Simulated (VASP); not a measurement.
# Rb2ICl (R-3m) in VASP: single point with PBEsol

Aim: the single point of Rb2ICl with PBEsol.

All numbers are computed with VASP 6.6.1; they aren't measurements. Logs are shortened: lines on timing, memory, paths and dates and some standing lists are left out, and cuts for length are marked.

## 1. The cell of the first run

The structure is trigonal, space group R-3m (No. 166). The conventional cell has a = 4.929 Å, b = 4.929 Å, c = 24.405 Å, α = 90.00°, β = 90.00°, γ = 120.00°. Within 4.4 Å of Cl (site symmetry -3m) lie 6 Rb at 3.37 Å. Within 5.0 Å of I (site symmetry -3m) lie 6 Rb at 3.64 Å and 6 I at 4.93 Å and 6 Cl at 4.96 Å. Within 4.4 Å of Rb (site symmetry 3m) lie 3 Cl at 3.37 Å and 3 I at 3.64 Å.

## 2. Single point, PBEsol

Input file INCAR:

```
SYSTEM = Rb2ICl
PREC     = Accurate       ! precision mode
ENCUT    = 500            ! plane-wave cutoff, eV
EDIFF    = 1E-6           ! SCF threshold, eV
ISMEAR   = -5             ! smearing method
SIGMA    = 0.1            ! smearing width, eV
LREAL    = .False.        ! projectors in reciprocal space
LASPH    = .True.         ! aspherical terms in the spheres
NELM     = 120            ! most SCF steps
ALGO     = Normal         ! electronic algorithm
ISIF     = 2              ! what is computed and relaxed
LWAVE    = .False.        ! write WAVECAR
LCHARG   = .True.         ! write CHGCAR
GGA      = PS             ! functional
LELF     = .True.         ! ELF
LVHAR    = .True.       
NBANDS   = 24             ! bands
GGA_COMPAT= .False.
```

Input file KPOINTS:

```
regular mesh
0
Gamma
  4 4 4
  0 0 0
```

Input file POSCAR:

```
Rb2ICl
1.0
    2.4644112378      1.4228284916      8.1351259484
   -2.4644112378      1.4228284916      8.1351259484
    0.0000000000     -2.8456569831      8.1351259484
Cl I Rb
1 1 2
Direct
    1.0000000000      0.0000000000      0.0000000000
    0.5000000000      0.5000000000      0.5000000000
    0.2596673601      0.2596673601      0.2596673601
    0.7403326399      0.7403326399      0.7403326399
```

Potentials or basis: VASP PAW PBE potentials, release 64 (Cl, I, Rb_sv).

Command:

```console
cat potpaw_PBE.64/Cl/POTCAR potpaw_PBE.64/I/POTCAR potpaw_PBE.64/Rb_sv/POTCAR > POTCAR
mpirun -np 1 vasp_std > vasp.out
```

OUTCAR:

```text
SYSTEM = Rb2ICl
   PREC = Accurate
   ENCUT = 500
   EDIFF = 1E-6
   ISMEAR = -5
   LREAL = .False.
   LASPH = .True.
   NELM = 120
   ISIF = 2
   GGA = PS

 ion  position               nearest neighbor table
   1  0.000  0.000  0.000-   4 3.37   4 3.37   3 3.37   3 3.37   4 3.37   3 3.37
   2  0.500  0.500  0.500-   3 3.64   3 3.64   4 3.64   4 3.64   3 3.64   4 3.64
   3  0.260  0.260  0.260-   1 3.37   1 3.37   1 3.37   2 3.64   2 3.64   2 3.64   4 4.59   4 4.59
                             4 4.59   4 5.36   4 5.36   4 5.36
   4  0.740  0.740  0.740-   1 3.37   1 3.37   1 3.37   2 3.64   2 3.64   2 3.64   3 4.59   3 4.59
                             3 4.59   3 5.36   3 5.36   3 5.36

  LATTYP: Found a trigonal (rhomboedric) cell.
 ALAT       =     8.6184707380
 COS(alpha) =     0.8364705659

  Lattice vectors:

 A1 = (   2.4644112378,   1.4228284916,   8.1351259484)
 A2 = (  -2.4644112378,   1.4228284916,   8.1351259484)
 A3 = (   0.0000000000,  -2.8456569831,   8.1351259484)

Analysis of symmetry for initial positions (statically):
=====================================================================
 Subroutine PRICEL returns:
 Original cell was already a primitive cell.

 Routine SETGRP: Setting up the symmetry group for a
 trigonal (rhombohedral) supercell.

 Subroutine GETGRP returns: Found 12 space group operations
 (whereof 12 operations were pure point group operations)
 out of a pool of 12 trial point group operations.

The static configuration has the point symmetry D_3d.

Analysis of symmetry for dynamics (positions and initial velocities):
=====================================================================
 Subroutine PRICEL returns:
 Original cell was already a primitive cell.

 Routine SETGRP: Setting up the symmetry group for a
 trigonal (rhombohedral) supercell.

 Subroutine GETGRP returns: Found 12 space group operations
 (whereof 12 operations were pure point group operations)
 out of a pool of 12 trial point group operations.

The dynamic configuration has the point symmetry D_3d.

 Subroutine INISYM returns: Found 12 space group operations
 (whereof 12 operations are pure point group operations),
 and found     1 'primitive' translations

----------------------------------------------------------------------------------------

                                     Primitive cell

  volume of cell :     171.1517

  direct lattice vectors                    reciprocal lattice vectors
     2.464411238  1.422828492  8.135125948     0.202888216  0.117137566  0.040974576
    -2.464411238  1.422828492  8.135125948    -0.202888216  0.117137566  0.040974576
     0.000000000 -2.845656983  8.135125948     0.000000000 -0.234275132  0.040974576

  length of vectors
     8.618470738  8.618470738  8.618470738     0.237831355  0.237831355  0.237831355

  position of ions in fractional coordinates (direct lattice)
     0.000000000  0.000000000  0.000000000
     0.500000000  0.500000000  0.500000000
     0.259667360  0.259667360  0.259667360
     0.740332640  0.740332640  0.740332640

  ion indices of the primitive-cell ions
   primitive index   ion index
                 1           1
                 2           2
                 3           3
                 4           4

----------------------------------------------------------------------------------------

 KPOINTS: regular mesh

Automatic generation of k-mesh.
 Grid dimensions read from file:
 generate k-points for:    4    4    4

 Generating k-lattice:

  Cartesian coordinates                     Fractional coordinates (reciprocal lattice)
     0.050722054  0.029284392  0.010243644     0.250000000  0.000000000 -0.000000000
    -0.050722054  0.029284392  0.010243644     0.000000000  0.250000000 -0.000000000
     0.000000000 -0.058568783  0.010243644    -0.000000000 -0.000000000  0.250000000

  Length of vectors
     0.059457839  0.059457839  0.059457839

  Shift w.r.t. Gamma in fractional coordinates (k-lattice)
     0.000000000  0.000000000  0.000000000

 TETIRR: Found     30 inequivalent tetrahedra from      384

 Subroutine IBZKPT returns following result:
 ===========================================

 Found     13 irreducible k-points:

 Following reciprocal coordinates:
            Coordinates               Weight
  0.000000  0.000000  0.000000      1.000000
  0.250000 -0.000000 -0.000000      6.000000
  0.500000 -0.000000 -0.000000      3.000000
  0.250000  0.250000 -0.000000      6.000000
  0.500000  0.250000 -0.000000     12.000000
 -0.250000  0.250000  0.000000      6.000000
  0.500000  0.500000 -0.000000      3.000000
  0.250000  0.250000  0.250000      2.000000
  0.500000  0.250000  0.250000      6.000000
 -0.250000  0.250000  0.250000      6.000000
  0.500000  0.500000  0.250000      6.000000
 -0.250000  0.500000  0.250000      6.000000
  0.500000  0.500000  0.500000      1.000000
   k-points           NKPTS =     13   k-points in BZ     NKDIM =     13   number of bands    NBANDS=     24
   number of dos      NEDOS =    301   number of ions     NIONS =      4
   total plane-waves  NPLWV = 262144
   dimension x,y,z NGX =    64 NGY =   64 NGZ =   64
   dimension x,y,z NGXF=   128 NGYF=  128 NGZF=  128
   ions per type =               1   1   2
   NGX,Y,Z   is equivalent  to a cutoff of  12.35, 12.35, 12.35 a.u.
   NGXF,Y,Z  is equivalent  to a cutoff of  24.69, 24.69, 24.69 a.u.
 SYSTEM =  Rb2ICl
   PREC   = accura    normal or accurate (medium, high low for compatibility)
   ISTART =      0    job   : 0-new  1-cont  2-samecut
   ICHARG =      2    charge: 1-file 2-atom 10-const
   ISPIN  =      1    spin polarized calculation?
   LNONCOLLINEAR =      F non collinear calculations
   LSORBIT =      F    spin-orbit coupling
   LASPH  =      T    aspherical Exc in radial PAW
   ENCUT  =  500.0 eV  36.75 Ry    6.06 a.u.  15.71 15.71 15.71*2*pi/ulx,y,z
   NELM   =    120;   NELMIN=  2; NELMDL= -5     # of ELM steps
   EDIFF  = 0.1E-05   stopping-criterion for ELM
   LREAL  =      F    real-space projection
   EDIFFG = 0.1E-04   stopping-criterion for IOM
   NSW    =      0    number of steps for IOM
   IBRION =     -1    ionic relax: 0-MD 1-quasi-New 2-CG
   NFREE  =      0    steps in history (QN), initial steepest desc. (CG)
   ISIF   =      2    stress and relaxation
   ISYM   =      2    0-nonsym 1-usesym 2-fastsym
   POTIM  = 0.5000    time-step for ionic-motion
   TEBEG  =    0.0;   TEEND  =   0.0 temperature during run
   PSTRESS=    0.0 pullay stress
   NELECT =      32.0000    total number of electrons
   NUPDOWN=      -1.0000    fix difference up-down
   EMIN   =  10.00;   EMAX   =-10.00  energy-range for DOS
   EFERMI =   0.00;   METHOD = LEGACY
   ISMEAR =    -5;   SIGMA  =   0.10  broadening in eV -4-tet -1-fermi 0-gaus
   EFERMI_NEDOS =   21; number of points for ismear=-14 and -15
   IALGO  =     38    algorithm
   IMIX   =      4    mixing-type and parameters
     AMIX     =   0.40;   BMIX     =  1.00
     AMIX_MAG =   1.60;   BMIX_MAG =  1.00
  volume/ion in A,a.u.               =      42.79       288.75
  Fermi-wavevector in a.u.,A,eV,Ry     =   0.936119  1.769008 11.923041  0.876319
  Thomas-Fermi vector in A             =   2.063096
   LORBIT       =      0    0 simple, 1 ext, 2 COOP (PROOUT), +10 PAW based schemes
   GGA     = PS    functional components
   LHFCALC =     F    Hartree Fock is set to
   AEXX    =    0.0000 exact exchange contribution
   IVDW    =     0    specifies the selected vdW correction
   LEPSILON=     F    determine dielectric tensor
   LRPA    =     F    only Hartree local field effects (RPA)
 non-spin polarized calculation
 Fermi weights with tetrahedron method with Bloechl corrections
  energy-cutoff  :      500.00
  volume of cell :      171.15
 maximum number of plane-waves:      4363
 NGX is ok and might be reduce to    64
   NGX = 31   NGY = 31   NGZ = 31

 number of electron      32.0000002 magnetization

 Free energy of the ion-electron system (eV)
  ---------------------------------------------------
  ext. energy  EPLUGINS =         0.00000000
  ---------------------------------------------------
  free energy    TOTEN  =       -12.56862243 eV

  energy without entropy =      -12.56862243  energy(sigma->0) =      -12.56862243

 E-fermi :  -0.6957     XC(G=0):  -7.2891

 val. band max:       -0.7693510727   @ k =   0.0000   0.0000   0.0000
 cond. band min:       2.8862724445   @ k =   0.0000   0.0000   0.0000
 fundamental gap:      3.6556235172
 Fermi energy:        -0.6956810392

 k-point     1 :       0.0000    0.0000    0.0000
  band No.  band energies     occupation
      1     -25.8596      2.00000
      2     -25.8495      2.00000
      3     -13.7684      2.00000
      4     -11.3163      2.00000
      5      -9.9530      2.00000
      6      -9.9530      2.00000
[... 16 lines left out ...]
     23       6.5169      0.00000
     24       6.5169      0.00000

 k-point     2 :       0.2500   -0.0000   -0.0000
  band No.  band energies     occupation
      1     -25.8558      2.00000
      2     -25.8486      2.00000
      3     -13.7663      2.00000
      4     -11.2716      2.00000
      5     -10.0389      2.00000
      6      -9.9766      2.00000
[... 16 lines left out ...]
     23       6.7981      0.00000
     24       6.8863      0.00000

 k-point     3 :       0.5000   -0.0000   -0.0000
  band No.  band energies     occupation
      1     -25.8510      2.00000
      2     -25.8487      2.00000
      3     -13.7645      2.00000
      4     -11.2255      2.00000
      5     -10.0531      2.00000
      6      -9.9968      2.00000
[... 16 lines left out ...]
     23       7.4142      0.00000
     24       7.6595      0.00000
[... 217 lines left out ...]
 k-point    12 :      -0.2500    0.5000    0.2500
  band No.  band energies     occupation
      1     -25.8511      2.00000
      2     -25.8487      2.00000
      3     -13.7643      2.00000
      4     -11.2290      2.00000
      5     -10.0450      2.00000
      6      -9.9916      2.00000
[... 16 lines left out ...]
     23       7.3972      0.00000
     24       7.7944      0.00000

 k-point    13 :       0.5000    0.5000    0.5000
  band No.  band energies     occupation
      1     -25.8584      2.00000
      2     -25.8508      2.00000
      3     -13.7683      2.00000
      4     -11.3154      2.00000
      5      -9.9738      2.00000
      6      -9.9531      2.00000
[... 16 lines left out ...]
     23       6.4272      0.00000
     24       6.4272      0.00000

------------------------ aborting loop because EDIFF is reached ----------------------------------------

  FORCE on cell =-STRESS in cart. coord.  units (eV):
  Direction    XX          YY          ZZ          XY          YZ          ZX
  --------------------------------------------------------------------------------------
  -------------------------------------------------------------------------------------
  Total       -0.4766030     -0.4766030     -0.4514035      0.0000000     -0.0000000      0.0000000
  in kB       -4.4615538     -4.4615538     -4.2256572      0.0000000     -0.0000000      0.0000000
  external PRESSURE =      -4.3829216 kB  Pullay stress =       0.0000000 kB

 VOLUME and BASIS-vectors are now :
 -----------------------------------------------------------------------------
  energy-cutoff  :      500.00
  volume of cell :      171.15
      direct lattice vectors                 reciprocal lattice vectors
     2.464411238  1.422828492  8.135125948     0.202888216  0.117137566  0.040974576
    -2.464411238  1.422828492  8.135125948    -0.202888216  0.117137566  0.040974576
     0.000000000 -2.845656983  8.135125948     0.000000000 -0.234275132  0.040974576

 POSITION                                       TOTAL-FORCE (eV/Angst)
 -----------------------------------------------------------------------------------
      0.00000      0.00000      0.00000         0.000000     -0.000000     -0.000000
      0.00000      0.00000     12.20269        -0.000000     -0.000000      0.000000
      0.00000      0.00000      6.33728         0.000000     -0.000000     -0.028099
      0.00000      0.00000     18.06810         0.000000      0.000000      0.028099
 -----------------------------------------------------------------------------------
    total drift:                                0.000000      0.000000      0.000000

  FREE ENERGIE OF THE ION-ELECTRON SYSTEM (eV)
  ---------------------------------------------------
  free  energy   TOTEN  =       -12.5686224264 eV

  energy  without entropy=      -12.5686224264  energy(sigma->0) =      -12.56862243
```

Run time: 2.8 min. Hardware: 1 thread of Intel Xeon 8481C, shared host; peak memory 0.59 GiB.

What came out:

```yaml
Free_energy: -12.5686 eV
Pressure: -0.4 GPa
Largest_force: 0.028 eV/Å
Band_gap_on_the_k_mesh: 3.66 eV
```

Forces on the atoms (eV/Å):
```
Cl   0.000  0.000  0.000
I    0.000  0.000  0.000
Rb   0.000  0.000 -0.028
Rb   0.000  0.000  0.028
```

Caveat: the PAW data sets were made with another functional, which shifts forces and pressure a little; spin-orbit coupling is left out, which moves the levels of the heavy elements. A k mesh can miss the band edges.
